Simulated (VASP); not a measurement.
Level of theory: PBE GGA, VASP's PBE PAW potentials (set 64) (plane waves; VASP).

VASP ran on this input.

**KPOINTS**
```
Automatic
0
gamma
4 5 1
```

**INCAR**
```
SYSTEM  =  HgS(110) slab
PREC  =  Normal; ENCUT  =  400; LREAL  =  .False.
LASPH  =  .True.
EDIFF  =  1E-6; NELM  =  100; NELMIN  =  4
ALGO  =  Normal; LMAXMIX  =  6
ISMEAR  =  0; SIGMA  =  0.05
GGA  =  PE
LWAVE  =  .False.; LCHARG  =  .False.; LORBIT  =  11
LVHAR  =  .True.
DIPOL  =  0.5 0.5 0.5
LDIPOL  =  .True.; IDIPOL  =  3
```

POSCAR:
```
HgS(110) slab
1
    6.0015189698     0.0000000000     0.0000000000
    0.0000000000     4.2437150996     0.0000000000
    0.0000000000     0.0000000000    28.1196544518
Hg S
6 6
Direct
  0.9485743690   0.0000000000   0.6688160283
  0.5038831442   0.5000000000   0.6216355556
  0.0073212000   0.0000000000   0.5302056158
  0.5073212000   0.5000000000   0.4697943842
  0.0038831442   0.0000000000   0.3783644444
  0.4485743690   0.5000000000   0.3311839717
  0.2656048509   0.0000000000   0.6096358524
  0.7593944504   0.5000000000   0.6938385046
  0.2652219855   0.0000000000   0.4583979366
  0.7652219855   0.5000000000   0.5416020634
  0.2593944504   0.0000000000   0.3061614954
  0.7656048509   0.5000000000   0.3903641476
```

POTCAR, in this order: Hg S (PBE.64 set). Program: vasp_std. Read from the step before: WAVECAR.

What VASP printed:

File OUTCAR:
```
 ion  position               nearest neighbor table
   1  0.949  0.000  0.669-   8 2.51   8 2.51   7 2.53   2 3.66   2 3.66
   2  0.504  0.500  0.622-   8 2.54   7 2.58   7 2.58  10 2.74   1 3.66   1 3.66
   3  0.007  0.000  0.530-   9 2.54  10 2.59  10 2.59   7 2.72
   4  0.507  0.500  0.470-  10 2.54   9 2.59   9 2.59  12 2.72
   5  0.004  0.000  0.378-  11 2.54  12 2.58  12 2.58   9 2.74   6 3.66   6 3.66
   6  0.449  0.500  0.331-  11 2.51  11 2.51  12 2.53   5 3.66   5 3.66
   7  0.266  0.000  0.610-   1 2.53   2 2.58   2 2.58   3 2.72
   8  0.759  0.500  0.694-   1 2.51   1 2.51   2 2.54
   9  0.265  0.000  0.458-   3 2.54   4 2.59   4 2.59   5 2.74
  10  0.765  0.500  0.542-   4 2.54   3 2.59   3 2.59   2 2.74
  11  0.259  0.000  0.306-   6 2.51   6 2.51   5 2.54
  12  0.766  0.500  0.390-   6 2.53   5 2.58   5 2.58   4 2.72
  LATTYP: Found a simple orthorhombic cell.
 ALAT       =     4.2437150996
 B/A-ratio  =     1.4142134495
 C/A-ratio  =     6.6261880903
 Subroutine PRICEL returns:
 Original cell was already a primitive cell.
 Subroutine GETGRP returns: Found  4 space group operations
The static configuration has the point symmetry C_1h.
 The point group associated with its full space group is C_2v.
The dynamic configuration has the point symmetry C_1h.
 Subroutine INISYM returns: Found  4 space group operations
 Subroutine IBZKPT returns following result:
...
```

OSZICAR:
```
       N       E                     dE             d eps       ncg     rms          rms(c)
DAV:   1    -0.268024364798E+02   -0.26802E+02   -0.22660E-05  1176   0.198E-02    0.757E-03
DAV:   2    -0.268024352328E+02    0.12470E-05   -0.48806E-06  1088   0.135E-02    0.371E-03
DAV:   3    -0.268024350014E+02    0.23139E-06   -0.91296E-07   784   0.351E-03    0.268E-03
DAV:   4    -0.268024349669E+02    0.34484E-07   -0.40587E-07   712   0.233E-03
   1 F= -.26802435E+02 E0= -.26802435E+02  d E =-.680271E-11
```

OUTCAR:
```
------------------------ aborting loop because EDIFF is reached ----------------------------------------
  FORCE on cell =-STRESS in cart. coord.  units (eV):
  Direction    XX          YY          ZZ          XY          YZ          ZX
  --------------------------------------------------------------------------------------
  Total        0.1827232     -0.8949983      0.1593930      0.0000000      0.0000000      0.0000000
  in kB        0.4087775     -2.0022367      0.3565845      0.0000000      0.0000000      0.0000000
  external PRESSURE =      -0.4122916 kB  Pullay stress =       0.0000000 kB
  volume of cell :      716.17
      direct lattice vectors                 reciprocal lattice vectors
     6.001518970  0.000000000  0.000000000     0.166624484  0.000000000  0.000000000
     0.000000000  4.243715100  0.000000000     0.000000000  0.235642586  0.000000000
     0.000000000  0.000000000 28.119654452     0.000000000  0.000000000  0.035562315
 POSITION                                       TOTAL-FORCE (eV/Angst)
 -----------------------------------------------------------------------------------
      5.69289      0.00000     18.80688         0.032018      0.000000      0.003650
      3.02406      2.12186     17.48018        -0.001785      0.000000      0.027433
      0.04394      0.00000     14.90920         0.009608      0.000000     -0.004369
      3.04470      2.12186     13.21046         0.009608      0.000000      0.004369
      0.02330      0.00000     10.63948        -0.001785      0.000000     -0.027433
      2.69213      2.12186      9.31278         0.032018      0.000000     -0.003650
      1.59403      0.00000     17.14275        -0.011102      0.000000     -0.047396
      4.55752      2.12186     19.51050        -0.003900      0.000000      0.037468
      1.59173      0.00000     12.88999        -0.024839      0.000000      0.015194
      4.59249      2.12186     15.22966        -0.024839      0.000000     -0.015194
      1.55676      0.00000      8.60916        -0.003900      0.000000     -0.037468
      4.59479      2.12186     10.97690        -0.011102      0.000000      0.047396
 -----------------------------------------------------------------------------------
    total drift:                               -0.000066     -0.000000      0.000005
  FREE ENERGIE OF THE ION-ELECTRON SYSTEM (eV)
  ---------------------------------------------------
  free  energy   TOTEN  =       -26.8024349669 eV

  energy  without entropy=      -26.8024349669  energy(sigma->0) =      -26.80243497

 total charge

# of ion       s       p       d       tot
------------------------------------------
    1        0.730   0.354   9.378  10.462
    2        0.675   0.366   9.398  10.439
    3        0.672   0.362   9.401  10.435
    4        0.672   0.362   9.401  10.435
    5        0.675   0.366   9.398  10.439
    6        0.730   0.354   9.378  10.462
    7        1.346   2.297   0.000   3.643
    8        1.356   2.273   0.000   3.629
    9        1.347   2.291   0.000   3.639
   10        1.347   2.291   0.000   3.639
   11        1.356   2.273   0.000   3.629
   12        1.346   2.297   0.000   3.643
--------------------------------------------------
tot         12.250  15.889  56.353  84.491
```
(Selected blocks of OUTCAR.)

OUTCAR:
```
 val. band max:       -2.4243307569   @ k =   0.0000   0.0000   0.0000

 cond. band min:      -1.9788186194   @ k =   0.0000   0.0000   0.0000


 Fermi energy:        -2.2021486105

 k-point     1 :       0.0000    0.0000    0.0000
  band No.  band energies     occupation
      1     -15.1117      2.00000
      2     -15.0012      2.00000
      3     -14.7761      2.00000
      4     -14.5739      2.00000
      5     -14.5286      2.00000
      6     -14.4991      2.00000
      7      -9.3422      2.00000
      8      -9.3407      2.00000
      9      -9.1400      2.00000
     10      -9.1306      2.00000
     11      -9.0631      2.00000
     12      -8.9890      2.00000
     13      -8.9282      2.00000
     14      -8.9032      2.00000
     15      -8.8913      2.00000
     16      -8.8142      2.00000
     17      -8.8078      2.00000
     18      -8.7656      2.00000
     19      -8.7416      2.00000
     20      -8.7049      2.00000
     21      -8.5985      2.00000
     22      -8.5070      2.00000
     23      -8.5066      2.00000
     24      -8.4454      2.00000
     25      -8.4254      2.00000
     26      -8.4216      2.00000
     27      -8.3992      2.00000
     28      -8.3324      2.00000
     29      -8.3144      2.00000
     30      -8.2953      2.00000
     31      -8.2918      2.00000
     32      -8.2509      2.00000
     33      -8.2183      2.00000
     34      -8.2182      2.00000
     35      -7.9050      2.00000
     36      -7.8819      2.00000
     37      -6.8658      2.00000
     38      -6.7288      2.00000
     39      -6.1260      2.00000
     40      -5.9023      2.00000
     41      -5.3140      2.00000
     42      -4.6591      2.00000
     43      -4.4956      2.00000
     44      -4.4790      2.00000
     45      -4.3762      2.00000
     46      -4.1251      2.00000
     47      -3.8053      2.00000
     48      -3.6831      2.00000
     49      -3.4154      2.00000
     50      -2.8237      2.00000
     51      -2.7849      2.00000
...
```

This is a single-point run at fixed geometry: its electronic loop converged, but forces of up to 0.05 eV/Å remain, so the slab is not fully relaxed.  Unless said otherwise, spin-orbit coupling is left out, though it shifts the bands of the heavy elements here.

The cell is a thin slab with vacuum, built from HgS (zinc blende, metacinnabar; cinnabar is the stable form): (110) face.
